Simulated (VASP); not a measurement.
OSZICAR of a VASP run on AlNi₃:

**OSZICAR**
```
       N       E                     dE             d eps       ncg     rms          rms(c)
DAV:   1    -0.129118875578E+03   -0.12912E+03   -0.51190E-04  5722   0.353E-01    0.154E-01
DAV:   2    -0.129158872389E+03   -0.39997E-01   -0.18032E-01  5880   0.587E+00    0.275E+00
DAV:   3    -0.129116059214E+03    0.42813E-01   -0.14649E-01  5498   0.531E+00    0.131E-01
DAV:   4    -0.129118504391E+03   -0.24452E-02   -0.11998E-03  4992   0.557E-01    0.827E-02
DAV:   5    -0.129118699569E+03   -0.19518E-03   -0.32795E-04  4432   0.301E-01    0.581E-02
DAV:   6    -0.129118717716E+03   -0.18147E-04   -0.80456E-05  4070   0.163E-01    0.354E-02
DAV:   7    -0.129118709696E+03    0.80192E-05   -0.42974E-05  4609   0.106E-01    0.139E-02
DAV:   8    -0.129118709936E+03   -0.23919E-06   -0.13170E-05  3684   0.390E-02    0.171E-02
DAV:   9    -0.129118709162E+03    0.77321E-06   -0.43153E-06  2972   0.218E-02
   1 F= -.12911871E+03 E0= -.12911918E+03  d E =0.142650E-02  mag=     2.6381
```

Q: Which electronic solver shows in the log?

A: It is blocked Davidson (ALGO = Normal, or the opening steps of other solvers). The INCAR had ALGO = Normal.

Q: How was spin treated?

A: Collinear spin (ISPIN = 2): the summary line carries one mag value, 2.64 μB in the cell.

Q: Can the final energy be trusted as converged?

A: The calculation finished and met its thresholds. It stopped with EDIFF = 1E-6, NELM = 100 (r2SCAN meta-GGA, plane waves, VASP's PBE PAW potentials (set 64)). That covers the electrons only: this is a static run at fixed ions, and forces of up to 0.08 eV/Å remain, so the energy is not that of a fully relaxed slab.

The cell is a thin slab with vacuum, built from Ni3Al (L1_2): (100) face.
